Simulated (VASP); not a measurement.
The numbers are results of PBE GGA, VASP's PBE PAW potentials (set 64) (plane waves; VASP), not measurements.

Input for VASP

**INCAR**
```
SYSTEM = Sn(111) slab
PREC = Normal; ENCUT = 400; LREAL = .FALSE.
LASPH = .TRUE.
EDIFF = 1E-5; NELM = 100; NELMIN = 4
ALGO = Normal; LMAXMIX = 4
ISMEAR = 1; SIGMA = 0.1
GGA = PE
IBRION = 2; NSW = 50; ISIF = 2
EDIFFG = -0.03
LWAVE = .TRUE.; LCHARG = .FALSE.
DIPOL = 0.5 0.5 0.5
LDIPOL = .TRUE.; IDIPOL = 3
```

**POSCAR**
```
Sn(111) slab
1
    4.7061299825     0.0000000000     0.0000000000
   -2.3530649912     4.0756283039    -0.0000000000
   -0.0000000000    -0.0000000000    26.9124362121
Sn
6
Direct
  0.6666670000   0.3333330000   0.3750680000
  0.0000000000   0.0000000000   0.3393730000
  0.3333330000   0.6666670000   0.5178470000
  0.6666670000   0.3333330000   0.4821530000
  0.0000000000   0.0000000000   0.6606270000
  0.3333330000   0.6666670000   0.6249320000
```

### KPOINTS
```
Automatic
0
Gamma
 7 7 1
```

POTCAR, in this order: Sn_d (PBE.64 set). Program: vasp_std.

The resulting files:

**OSZICAR**
```
       N       E                     dE             d eps       ncg     rms          rms(c)
DAV:   1     0.679348262366E+03    0.67935E+03   -0.37828E+04   952   0.147E+03
DAV:   2     0.542864757214E+02   -0.62506E+03   -0.61473E+03   856   0.380E+02
DAV:   3    -0.179865808103E+02   -0.72273E+02   -0.71388E+02   916   0.162E+02
DAV:   4    -0.216405011684E+02   -0.36539E+01   -0.36207E+01   910   0.396E+01
DAV:   5    -0.217872644225E+02   -0.14676E+00   -0.14674E+00  1174   0.710E+00    0.460E+00
DAV:   6    -0.216369321240E+02    0.15033E+00   -0.16984E-01   956   0.633E+00    0.273E+00
DAV:   7    -0.215739316933E+02    0.63000E-01   -0.25899E-01   892   0.647E+00    0.398E-01
DAV:   8    -0.215806023674E+02   -0.66707E-02   -0.76356E-02   942   0.281E+00    0.297E-01
DAV:   9    -0.215804338271E+02    0.16854E-03   -0.55839E-03  1202   0.880E-01    0.190E-01
DAV:  10    -0.215802482722E+02    0.18555E-03   -0.49224E-03   892   0.557E-01    0.536E-02
DAV:  11    -0.215801707327E+02    0.77539E-04   -0.32135E-04   910   0.318E-01    0.333E-02
DAV:  12    -0.215800662374E+02    0.10450E-03   -0.50116E-04   910   0.173E-01    0.179E-02
DAV:  13    -0.215802173909E+02   -0.15115E-03   -0.13662E-04   890   0.119E-01    0.134E-02
DAV:  14    -0.215805076192E+02   -0.29023E-03   -0.10072E-04   684   0.175E-01    0.732E-03
DAV:  15    -0.215806092519E+02   -0.10163E-03   -0.16288E-05   606   0.444E-02    0.554E-03
DAV:  16    -0.215807484479E+02   -0.13920E-03   -0.20166E-05   562   0.345E-02    0.259E-03
DAV:  17    -0.215807681153E+02   -0.19667E-04   -0.24700E-06   590   0.142E-02    0.149E-03
DAV:  18    -0.215807971113E+02   -0.28996E-04   -0.31600E-06   526   0.247E-02    0.136E-03
DAV:  19    -0.215808020445E+02   -0.49332E-05   -0.15020E-06   572   0.113E-02
   1 F= -.21580802E+02 E0= -.21582762E+02  d E =-.215808E+02
       N       E                     dE             d eps       ncg     rms          rms(c)
DAV:   1    -0.215808926128E+02   -0.95502E-04   -0.28217E+00   902   0.737E+00    0.327E-01
DAV:   2    -0.215898059424E+02   -0.89133E-02   -0.89895E-02  1096   0.195E+00    0.972E-02
DAV:   3    -0.215899478936E+02   -0.14195E-03   -0.16613E-03  1014   0.376E-01    0.813E-02
DAV:   4    -0.215899605514E+02   -0.12658E-04   -0.11814E-04  1106   0.175E-01    0.595E-02
DAV:   5    -0.215899773487E+02   -0.16797E-04   -0.42943E-05   822   0.636E-02    0.771E-03
DAV:   6    -0.215899797253E+02   -0.23766E-05   -0.98295E-06   440   0.369E-02
   2 F= -.21589980E+02 E0= -.21592778E+02  d E =-.917768E-02
       N       E                     dE             d eps       ncg     rms          rms(c)
DAV:   1    -0.215872116700E+02    0.27657E-02   -0.18434E+00   902   0.596E+00    0.262E-01
DAV:   2    -0.215929393443E+02   -0.57277E-02   -0.58300E-02  1098   0.159E+00    0.775E-02
DAV:   3    -0.215930577058E+02   -0.11836E-03   -0.13256E-03   992   0.361E-01    0.639E-02
DAV:   4    -0.215930675389E+02   -0.98331E-05   -0.77510E-05   854   0.132E-01
   3 F= -.21593068E+02 E0= -.21595742E+02  d E =-.122655E-01
       N       E                     dE             d eps       ncg     rms          rms(c)
DAV:   1    -0.215930874326E+02   -0.29727E-04   -0.35066E-02   906   0.819E-01    0.323E-02
DAV:   2    -0.215931978634E+02   -0.11043E-03   -0.11290E-03  1116   0.213E-01    0.140E-02
DAV:   3    -0.215931991783E+02   -0.13149E-05   -0.15777E-05   478   0.398E-02    0.108E-02
DAV:   4    -0.215932010062E+02   -0.18278E-05   -0.45362E-06   448   0.419E-02
   4 F= -.21593201E+02 E0= -.21595806E+02  d E =-.123990E-01
       N       E                     dE             d eps       ncg     rms          rms(c)
DAV:   1    -0.215931780651E+02    0.21113E-04   -0.22104E-02   904   0.649E-01    0.253E-02
DAV:   2    -0.215932475971E+02   -0.69532E-04   -0.69820E-04  1106   0.173E-01    0.105E-02
DAV:   3    -0.215932492056E+02   -0.16085E-05   -0.12589E-05   424   0.352E-02    0.803E-03
DAV:   4    -0.215932499351E+02   -0.72955E-06   -0.18318E-06   412   0.233E-02
   5 F= -.21593250E+02 E0= -.21595800E+02  d E =-.124479E-01
       N       E                     dE             d eps       ncg     rms          rms(c)
DAV:   1    -0.215932946839E+02   -0.45478E-04   -0.14593E-01   904   0.168E+00    0.728E-02
DAV:   2    -0.215937365059E+02   -0.44182E-03   -0.44489E-03  1096   0.406E-01    0.220E-02
DAV:   3    -0.215937432436E+02   -0.67377E-05   -0.64827E-05   816   0.500E-02    0.198E-02
DAV:   4    -0.215937452928E+02   -0.20492E-05   -0.39922E-06   438   0.299E-02
   6 F= -.21593745E+02 E0= -.21596319E+02  d E =-.495358E-03
       N       E                     dE             d eps       ncg     rms          rms(c)
DAV:   1    -0.215908773674E+02    0.28659E-02   -0.13139E+00   906   0.504E+00    0.216E-01
DAV:   2    -0.215948655744E+02   -0.39882E-02   -0.40128E-02  1124   0.123E+00    0.677E-02
DAV:   3    -0.215949284726E+02   -0.62898E-04   -0.63974E-04  1040   0.182E-01    0.611E-02
DAV:   4    -0.215949345585E+02   -0.60860E-05   -0.34916E-05   714   0.854E-02
   7 F= -.21594935E+02 E0= -.21597589E+02  d E =-.168462E-02
```

### OUTCAR
```
------------------------ aborting loop because EDIFF is reached ----------------------------------------
  FORCE on cell =-STRESS in cart. coord.  units (eV):
  Direction    XX          YY          ZZ          XY          YZ          ZX
  --------------------------------------------------------------------------------------
  Total       -0.1201627     -0.1201627      0.4718671     -0.0000000      0.0000000     -0.0000000
  in kB       -0.3729656     -0.3729657      1.4645992     -0.0000000      0.0000000     -0.0000000
  external PRESSURE =       0.2395560 kB  Pullay stress =       0.0000000 kB
  volume of cell :      516.19
      direct lattice vectors                 reciprocal lattice vectors
     4.706129983  0.000000000  0.000000000     0.212488819  0.122680471  0.000000000
    -2.353064991  4.075628304  0.000000000     0.000000000  0.245360942  0.000000000
     0.000000000  0.000000000 26.912436212     0.000000000  0.000000000  0.037157543
 POSITION                                       TOTAL-FORCE (eV/Angst)
 -----------------------------------------------------------------------------------
      2.35307      1.35854     10.05732         0.000000      0.000000     -0.017054
      0.00000      0.00000      9.12829         0.000000      0.000000     -0.029869
     -0.00000      2.71709     13.92157        -0.000000     -0.000000     -0.002282
      2.35307      1.35854     12.99086         0.000000      0.000000      0.002282
     -0.00000      0.00000     17.78415         0.000000      0.000000      0.029869
     -0.00000      2.71709     16.85512        -0.000000     -0.000000      0.017054
 -----------------------------------------------------------------------------------
    total drift:                                0.000000      0.000000      0.000000
  FREE ENERGIE OF THE ION-ELECTRON SYSTEM (eV)
  ---------------------------------------------------
  free  energy   TOTEN  =       -21.5949345585 eV

  energy  without entropy=      -21.6028978294  energy(sigma->0) =      -21.59758898

 reached required accuracy - stopping structural energy minimisation
```
(Selected blocks of OUTCAR.)

### CONTCAR
```
Sn(111) slab
   1.00000000000000
     4.7061299825000003    0.0000000000000000    0.0000000000000000
    -2.3530649912000001    4.0756283039000003    0.0000000000000000
     0.0000000000000000    0.0000000000000000   26.9124362121000011
  Sn
     6
Direct
     0.6666669999999968    0.3333330000000032    0.3737051637615650
     0.0000000000000000    0.0000000000000000    0.3391848453292134
     0.3333330000000032    0.6666669999999968    0.5172914040521635
     0.6666669999999968    0.3333330000000032    0.4827085959478368
     0.0000000000000000    0.0000000000000000    0.6608151546707867
     0.3333330000000032    0.6666669999999968    0.6262948362384351
```

The cell is a thin slab with vacuum, built from Sn (diamond, grey tin, stable below 13 °C): (111) face. It is the bulk-terminated 1×1 surface with dangling bonds, run without spin polarisation; a cell this small can't show the reconstructions of a real surface.
